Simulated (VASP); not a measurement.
# Zr2CO2 in VASP: single point with LDA

Aim: the single point of Zr2CO2 with LDA.

Program: VASP 6.6.1. These are calculated values, not measurements. Logs are shortened: lines on timing, memory, paths and dates and some standing lists are left out, and cuts for length are marked.

## Step 1: The cell of the first run

The cell holds a slab with vacuum, 5 atoms: a = 3.309 Å, b = 3.309 Å, c = 26.080 Å, α = 90.00°, β = 90.00°, γ = 120.00°.

## Step 2: Single point, LDA

INCAR reads:

```
SYSTEM = Zr2CO2
PREC     = Accurate       ! precision mode
ENCUT    = 520            ! plane-wave cutoff, eV
EDIFF    = 1E-6           ! SCF threshold, eV
ISMEAR   = 0              ! smearing method
SIGMA    = 0.04           ! smearing width, eV
LREAL    = .False.        ! projectors in reciprocal space
LASPH    = .True.         ! aspherical terms in the spheres
NELM     = 120            ! most SCF steps
ALGO     = Normal         ! electronic algorithm
ISIF     = 2              ! what is computed and relaxed
LWAVE    = .False.        ! write WAVECAR
LCHARG   = .False.        ! write CHGCAR
LDIPOL   = .True.       
IDIPOL   = 3            
DIPOL    = 0.5 0.5 0.622
GGA      = CA             ! functional
NBANDS   = 28             ! bands
GGA_COMPAT= .False.      
NELMDL   = -8
```

KPOINTS reads:

```
regular mesh
0
Gamma
  12 12 1
  0 0 0
```

POSCAR reads:

```
Zr2CO2
1.0
    3.3094370388      0.0000000000      0.0000000000
   -1.6547185194      2.8660565479      0.0000000000
    0.0000000000      0.0000000000     26.0800000000
O Zr C
2 2 1
Direct
    0.3333333333      0.6666666667      0.5364809630
    0.6666666667      0.3333333333      0.7084950805
    0.6666666667      0.3333333333      0.5697264145
    0.3333333333      0.6666666667      0.6750544599
    0.0000000000      0.0000000000      0.6223985695
```

Potentials or basis: VASP PAW LDA potentials, release 64 (O, Zr_sv, C).

The run is started by

```sh
$ cat potpaw_LDA.64/O/POTCAR potpaw_LDA.64/Zr_sv/POTCAR potpaw_LDA.64/C/POTCAR > POTCAR
$ mpirun -np 1 vasp_std > vasp.out
```

OUTCAR:

```text
SYSTEM = Zr2CO2
   PREC = Accurate
   ENCUT = 520
   EDIFF = 1E-6
   ISMEAR = 0
   LREAL = .False.
   LASPH = .True.
   NELM = 120
   ISIF = 2
   GGA = CA
   NELMDL = -8

 ion  position               nearest neighbor table
   1  0.333  0.667  0.536-   3 2.10   3 2.10   3 2.10
   2  0.667  0.333  0.708-   4 2.10   4 2.10   4 2.10
   3  0.667  0.333  0.570-   1 2.10   1 2.10   1 2.10   5 2.35   5 2.35   5 2.35   4 3.35   4 3.35
                             4 3.35
   4  0.333  0.667  0.675-   2 2.10   2 2.10   2 2.10   5 2.35   5 2.35   5 2.35   3 3.35   3 3.35
                             3 3.35
   5  0.000  0.000  0.622-   4 2.35   4 2.35   4 2.35   3 2.35   3 2.35   3 2.35

  LATTYP: Found a hexagonal cell.
 ALAT       =     3.3094370388
 C/A-ratio  =     7.8804943845

  Lattice vectors:

 A1 = (   3.3094370388,   0.0000000000,   0.0000000000)
 A2 = (  -1.6547185194,   2.8660565479,   0.0000000000)
 A3 = (   0.0000000000,   0.0000000000,  26.0800000000)

Analysis of symmetry for initial positions (statically):
=====================================================================
 Subroutine PRICEL returns:
 Original cell was already a primitive cell.

 Routine SETGRP: Setting up the symmetry group for a
 hexagonal supercell.

 Subroutine GETGRP returns: Found  6 space group operations
 (whereof  6 operations were pure point group operations)
 out of a pool of 24 trial point group operations.

The static configuration has the point symmetry C_3v.

Analysis of symmetry for dynamics (positions and initial velocities):
=====================================================================
 Subroutine PRICEL returns:
 Original cell was already a primitive cell.

 Routine SETGRP: Setting up the symmetry group for a
 hexagonal supercell.

 Subroutine GETGRP returns: Found  6 space group operations
 (whereof  6 operations were pure point group operations)
 out of a pool of 24 trial point group operations.

The dynamic configuration has the point symmetry C_3v.

 Subroutine INISYM returns: Found  6 space group operations
 (whereof  6 operations are pure point group operations),
 and found     1 'primitive' translations

----------------------------------------------------------------------------------------

                                     Primitive cell

  volume of cell :     247.3697

  direct lattice vectors                    reciprocal lattice vectors
     3.309437039  0.000000000  0.000000000     0.302166196  0.174455734  0.000000000
    -1.654718519  2.866056548  0.000000000     0.000000000  0.348911469  0.000000000
     0.000000000  0.000000000 26.080000000     0.000000000  0.000000000  0.038343558

  length of vectors
     3.309437039  3.309437039 26.080000000     0.348911469  0.348911469  0.038343558

  position of ions in fractional coordinates (direct lattice)
     0.333333333  0.666666667  0.536480963
     0.666666667  0.333333333  0.708495081
     0.666666667  0.333333333  0.569726415
     0.333333333  0.666666667  0.675054460
     0.000000000  0.000000000  0.622398569

  ion indices of the primitive-cell ions
   primitive index   ion index
                 1           1
                 2           2
                 3           3
                 4           4
                 5           5

----------------------------------------------------------------------------------------

 KPOINTS: regular mesh

Automatic generation of k-mesh.
 Grid dimensions read from file:
 generate k-points for:   12   12    1

 Generating k-lattice:

  Cartesian coordinates                     Fractional coordinates (reciprocal lattice)
     0.025180516  0.014537978  0.000000000     0.083333333 -0.000000000  0.000000000
     0.000000000  0.029075956  0.000000000     0.000000000  0.083333333  0.000000000
     0.000000000  0.000000000  0.038343558     0.000000000  0.000000000  1.000000000

  Length of vectors
     0.029075956  0.029075956  0.038343558

  Shift w.r.t. Gamma in fractional coordinates (k-lattice)
     0.000000000  0.000000000  0.000000000

 Subroutine IBZKPT returns following result:
 ===========================================

 Found     19 irreducible k-points:

 Following reciprocal coordinates:
            Coordinates               Weight
  0.000000  0.000000  0.000000      1.000000
  0.083333  0.000000  0.000000      6.000000
  0.166667  0.000000  0.000000      6.000000
  0.250000 -0.000000  0.000000      6.000000
  0.333333 -0.000000  0.000000      6.000000
  0.416667 -0.000000  0.000000      6.000000
[... 11 lines left out ...]
  0.333333  0.250000  0.000000     12.000000
  0.333333  0.333333  0.000000      2.000000
   k-points           NKPTS =     19   k-points in BZ     NKDIM =     19   number of bands    NBANDS=     28
   number of dos      NEDOS =    301   number of ions     NIONS =      5
   total plane-waves  NPLWV = 153664
   dimension x,y,z NGX =    28 NGY =   28 NGZ =  196
   dimension x,y,z NGXF=    56 NGYF=   56 NGZF=  392
   ions per type =               2   2   1
   NGX,Y,Z   is equivalent  to a cutoff of  14.07, 14.07, 12.49 a.u.
   NGXF,Y,Z  is equivalent  to a cutoff of  28.13, 28.13, 24.99 a.u.
 SYSTEM =  Zr2CO2
   PREC   = accura    normal or accurate (medium, high low for compatibility)
   ISTART =      0    job   : 0-new  1-cont  2-samecut
   ICHARG =      2    charge: 1-file 2-atom 10-const
   ISPIN  =      1    spin polarized calculation?
   LNONCOLLINEAR =      F non collinear calculations
   LSORBIT =      F    spin-orbit coupling
   LASPH  =      T    aspherical Exc in radial PAW
   ENCUT  =  520.0 eV  38.22 Ry    6.18 a.u.   6.15  6.15 48.49*2*pi/ulx,y,z
   NELM   =    120;   NELMIN=  2; NELMDL= -8     # of ELM steps
   EDIFF  = 0.1E-05   stopping-criterion for ELM
   LREAL  =      F    real-space projection
   EDIFFG = 0.1E-04   stopping-criterion for IOM
   NSW    =      0    number of steps for IOM
   IBRION =     -1    ionic relax: 0-MD 1-quasi-New 2-CG
   NFREE  =      0    steps in history (QN), initial steepest desc. (CG)
   ISIF   =      2    stress and relaxation
   ISYM   =      2    0-nonsym 1-usesym 2-fastsym
   POTIM  = 0.5000    time-step for ionic-motion
   TEBEG  =    0.0;   TEEND  =   0.0 temperature during run
   PSTRESS=    0.0 pullay stress
   NELECT =      40.0000    total number of electrons
   NUPDOWN=      -1.0000    fix difference up-down
   EMIN   =  10.00;   EMAX   =-10.00  energy-range for DOS
   EFERMI =   0.00;   METHOD = LEGACY
   ISMEAR =     0;   SIGMA  =   0.04  broadening in eV -4-tet -1-fermi 0-gaus
   EFERMI_NEDOS =   21; number of points for ismear=-14 and -15
   IALGO  =     38    algorithm
   IMIX   =      4    mixing-type and parameters
     AMIX     =   0.40;   BMIX     =  1.00
     AMIX_MAG =   1.60;   BMIX_MAG =  1.00
  volume/ion in A,a.u.               =      49.47       333.87
  Fermi-wavevector in a.u.,A,eV,Ry     =   0.891893  1.685433 10.823065  0.795473
  Thomas-Fermi vector in A             =   2.013772
   LORBIT       =      0    0 simple, 1 ext, 2 COOP (PROOUT), +10 PAW based schemes
   GGA     = CA    functional components
   LHFCALC =     F    Hartree Fock is set to
   AEXX    =    0.0000 exact exchange contribution
   IVDW    =     0    specifies the selected vdW correction
   LEPSILON=     F    determine dielectric tensor
   LRPA    =     F    only Hartree local field effects (RPA)
 non-spin polarized calculation
 Gauss-broadening in eV      SIGMA  =   0.04
  energy-cutoff  :      520.00
  volume of cell :      247.37
 maximum number of plane-waves:      6704
 NGX is ok and might be reduce to    28
   NGX = 13   NGY = 13   NGZ = 97

 dipolmoment           0.000000      0.000000     -0.000001 electrons x Angstroem

 number of electron      40.0000000 magnetization

 dipolmoment           0.000000      0.000000      0.002152 electrons x Angstroem

 Free energy of the ion-electron system (eV)
  ---------------------------------------------------
  ext. energy  EPLUGINS =         0.00000000
  ---------------------------------------------------
  free energy    TOTEN  =       -51.44136935 eV

  energy without entropy =      -51.44136935  energy(sigma->0) =      -51.44136935

 E-fermi :  -1.7078     XC(G=0):  -3.4427

 val. band max:       -2.0401527673   @ k =   0.0000   0.0000   0.0000
 cond. band min:      -0.9904440414   @ k =   0.5000  -0.0000   0.0000
 fundamental gap:      1.0497087259
 Fermi energy:        -1.7077660866

 k-point     1 :       0.0000    0.0000    0.0000
  band No.  band energies     occupation
      1     -50.4780      2.00000
      2     -50.4313      2.00000
      3     -29.0388      2.00000
      4     -28.6615      2.00000
      5     -28.4062      2.00000
      6     -28.4062      2.00000
[... 20 lines left out ...]
     27       2.1659      0.00000
     28       3.1237      0.00000

 k-point     2 :       0.0833    0.0000    0.0000
  band No.  band energies     occupation
      1     -50.4718      2.00000
      2     -50.4264      2.00000
      3     -29.0201      2.00000
      4     -28.6804      2.00000
      5     -28.4522      2.00000
      6     -28.4357      2.00000
[... 20 lines left out ...]
     27       2.3525      0.00000
     28       3.0695      0.00000

 k-point     3 :       0.1667    0.0000    0.0000
  band No.  band energies     occupation
      1     -50.4547      2.00000
      2     -50.4133      2.00000
      3     -28.9676      2.00000
      4     -28.7798      2.00000
      5     -28.6283      2.00000
      6     -28.5070      2.00000
[... 461 lines left out ...]
      3     -29.2433      2.00000
      4     -29.2041      2.00000
      5     -28.8671      2.00000
      6     -28.7525      2.00000
[... 20 lines left out ...]
     27       4.0533      0.00000
     28       4.9732      0.00000

 k-point    19 :       0.3333    0.3333    0.0000
  band No.  band energies     occupation
      1     -50.3633      2.00000
      2     -50.3580      2.00000
      3     -29.2013      2.00000
      4     -29.1894      2.00000
      5     -28.9441      2.00000
      6     -28.8091      2.00000
[... 20 lines left out ...]
     27       4.5076      0.00000
     28       4.5125      0.00000

------------------------ aborting loop because EDIFF is reached ----------------------------------------

 vacuum level on the upper side and lower side of the slab       (xc-potential included)         0.012        -0.028

  FORCE on cell =-STRESS in cart. coord.  units (eV):
  Direction    XX          YY          ZZ          XY          YZ          ZX
  --------------------------------------------------------------------------------------
  -------------------------------------------------------------------------------------
  Total       -2.7364489     -2.7364489      0.1819735     -0.0000000      0.0000000     -0.0000000
  in kB      -17.7235802    -17.7235802      1.1786158     -0.0000000      0.0000000     -0.0000000
  external PRESSURE =     -11.4228482 kB  Pullay stress =       0.0000000 kB

 VOLUME and BASIS-vectors are now :
 -----------------------------------------------------------------------------
  energy-cutoff  :      520.00
  volume of cell :      247.37
      direct lattice vectors                 reciprocal lattice vectors
     3.309437039  0.000000000  0.000000000     0.302166196  0.174455734  0.000000000
    -1.654718519  2.866056548  0.000000000     0.000000000  0.348911469  0.000000000
     0.000000000  0.000000000 26.080000000     0.000000000  0.000000000  0.038343558

 POSITION                                       TOTAL-FORCE (eV/Angst)
 -----------------------------------------------------------------------------------
     -0.00000      1.91070     13.99142        -0.000000      0.000000     -0.114364
      1.65472      0.95535     18.47755        -0.000000      0.000000      0.047267
      1.65472      0.95535     14.85846        -0.000000     -0.000000      0.075270
     -0.00000      1.91070     17.60542         0.000000     -0.000000     -0.010879
      0.00000      0.00000     16.23215        -0.000000      0.000000      0.002706
 -----------------------------------------------------------------------------------
    total drift:                                0.000000     -0.000000     -0.000006

  FREE ENERGIE OF THE ION-ELECTRON SYSTEM (eV)
  ---------------------------------------------------
  free  energy   TOTEN  =       -51.4413693458 eV

  energy  without entropy=      -51.4413693458  energy(sigma->0) =      -51.44136935

 vacuum level on the upper side and lower side of the slab         3.327         3.287
```

It took 4.7 min on 1 thread of Intel Xeon 8481C, shared host; peak memory 0.38 GiB.

What came out:

```yaml
Free_energy: -51.4414 eV
Largest_force: 0.114 eV/Å
Band_gap_on_the_k_mesh: 1.05 eV (least direct gap 1.73 eV)
```

Forces on the atoms (eV/Å):
```
O    0.000  0.000 -0.114
O    0.000  0.000  0.047
Zr   0.000  0.000  0.075
Zr   0.000  0.000 -0.011
C    0.000  0.000  0.003
```

Levels at points of the mesh, in eV from the valence-band top:
```csv
k point,band 18,band 19,band 20,band 21,band 22,band 23
"(0.00, 0.00, 0.00)",-1.16,0.00,0.00,1.73,1.73,2.28
"(0.50, 0.00, 0.00)",-2.72,-1.27,-1.10,1.05,3.26,3.72
```
